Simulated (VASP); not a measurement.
Computed with PBE GGA with spin-orbit coupling, VASP's PBE PAW potentials (set 64) (plane waves; VASP).

VASP input:

**POSCAR**
```
HgTe
4.6505890
  0.0000000000   0.7071067772   0.7071067772
  0.7071067772   0.0000000000   0.7071067772
  0.7071067772   0.7071067772   0.0000000000
Hg Te
1 1
direct
  0.0000000000   0.0000000000   0.0000000000
  0.2500000000   0.2500000000   0.2500000000
```

**INCAR**
```
ALGO = Normal
EDIFF = 1E-6
ENCUT = 300
GGA = PE
GGA_COMPAT = F
ISIF = 2
ISMEAR = -1
LASPH = T
LCHARG = F
LMAXMIX = 6
LNONCOLLINEAR = T
LORBIT = 11
LREAL = F
LSORBIT = T
LWAVE = F
MAGMOM = 6*0.0
NELM = 100
PREC = Accurate
SIGMA = 0.05
SYSTEM = HgTe
```

**KPOINTS**
```
Automatic mesh
0
Gamma
9 9 9
0 0 0
```

POTCAR, in this order: Hg Te (PBE.64 set). Program: vasp_ncl.

The resulting files:

OSZICAR:
```
       N       E                     dE             d eps       ncg     rms          rms(c)
DAV:   1     0.826908442924E+02    0.82691E+02   -0.58729E+03  2900   0.766E+02
DAV:   2    -0.564157304124E+00   -0.83255E+02   -0.80707E+02  3258   0.227E+02
DAV:   3    -0.418931809341E+01   -0.36252E+01   -0.36035E+01  3314   0.479E+01
DAV:   4    -0.423853422735E+01   -0.49216E-01   -0.49184E-01  3656   0.484E+00
DAV:   5    -0.423889559313E+01   -0.36137E-03   -0.36136E-03  3254   0.436E-01    0.925E+00
DAV:   6    -0.404047819523E+01    0.19842E+00   -0.44903E-01  3086   0.101E+01    0.676E+00
DAV:   7    -0.403644312330E+01    0.40351E-02   -0.12874E-01  3020   0.261E+00    0.354E+00
DAV:   8    -0.403548228733E+01    0.96084E-03   -0.65896E-03  3214   0.912E-01    0.112E+00
DAV:   9    -0.403523574237E+01    0.24654E-03   -0.81113E-04  3056   0.343E-01    0.328E-01
DAV:  10    -0.403529087532E+01   -0.55133E-04   -0.37548E-04  3114   0.213E-01    0.827E-02
DAV:  11    -0.403530268887E+01   -0.11814E-04   -0.19612E-05  3690   0.426E-02    0.301E-02
DAV:  12    -0.403531234791E+01   -0.96590E-05   -0.14383E-05  2930   0.402E-02    0.144E-02
DAV:  13    -0.403531260845E+01   -0.26054E-06   -0.18004E-06  3206   0.140E-02
   1 F= -.40353126E+01 E0= -.40351149E+01  d E =-.395477E-03  mag=    -0.0000    -0.0000    -0.0000
```

File OUTCAR:
```
------------------------ aborting loop because EDIFF is reached ----------------------------------------
  FORCE on cell =-STRESS in cart. coord.  units (eV):
  Direction    XX          YY          ZZ          XY          YZ          ZX
  --------------------------------------------------------------------------------------
  Total        0.3677338      0.3677338      0.3677338      0.0000000      0.0000000      0.0000000
  in kB        8.2839085      8.2839085      8.2839085      0.0000000      0.0000000      0.0000000
  external PRESSURE =       8.2839085 kB  Pullay stress =       0.0000000 kB
  volume of cell :       71.12
      direct lattice vectors                 reciprocal lattice vectors
     0.000000000  3.288463000  3.288463000    -0.152046716  0.152046716  0.152046716
     3.288463000  0.000000000  3.288463000     0.152046716 -0.152046716  0.152046716
     3.288463000  3.288463000  0.000000000     0.152046716  0.152046716 -0.152046716
 POSITION                                       TOTAL-FORCE (eV/Angst)
 -----------------------------------------------------------------------------------
      0.00000      0.00000      0.00000        -0.000000     -0.000000     -0.000000
      1.64423      1.64423      1.64423         0.000000      0.000000      0.000000
 -----------------------------------------------------------------------------------
    total drift:                                0.000000      0.000000      0.000000
  FREE ENERGIE OF THE ION-ELECTRON SYSTEM (eV)
  ---------------------------------------------------
  free  energy   TOTEN  =        -4.0353126085 eV

  energy  without entropy=       -4.0349171316  energy(sigma->0) =       -4.03511487

 total charge

# of ion       s       p       d       tot
------------------------------------------
    1        0.747   0.391   9.339  10.477
    2        1.373   1.951   0.029   3.354
--------------------------------------------------
tot          2.121   2.342   9.368  13.831

 magnetization (x)

# of ion       s       p       d       tot
------------------------------------------
    1        0.000   0.000  -0.000   0.000
    2        0.000   0.000   0.000   0.000
--------------------------------------------------
tot          0.000   0.000  -0.000   0.000

 magnetization (y)

# of ion       s       p       d       tot
------------------------------------------
    1        0.000  -0.000   0.000  -0.000
    2        0.000  -0.000  -0.000  -0.000
--------------------------------------------------
tot          0.000  -0.000   0.000  -0.000

 magnetization (z)

# of ion       s       p       d       tot
------------------------------------------
    1       -0.000   0.000  -0.000  -0.000
    2       -0.000  -0.000   0.000  -0.000
--------------------------------------------------
tot         -0.000  -0.000  -0.000  -0.000

 Ion:    1  E_soc:     -0.5795031

 Ion:    2  E_soc:     -0.2235824
```
(Selected blocks of OUTCAR.)

The structure is a typed HgTe crystal. The cell was not relaxed at this level. At the 300 eV cutoff the printed stress and pressure carry a Pulay error from the incomplete basis, so they don't show reliably how far the cell is from equilibrium. The zero after "Pullay stress" is the correction set in the input, not an estimate of this error. The run is one of a series of settings (GGA_COMPAT = .FALSE., LNONCOLLINEAR = .TRUE., LSORBIT = .TRUE., MAGMOM = 0.0 0.0 0.0 0.0 0.0 0.0, program vasp_ncl against the base run), some of them coarse on purpose.
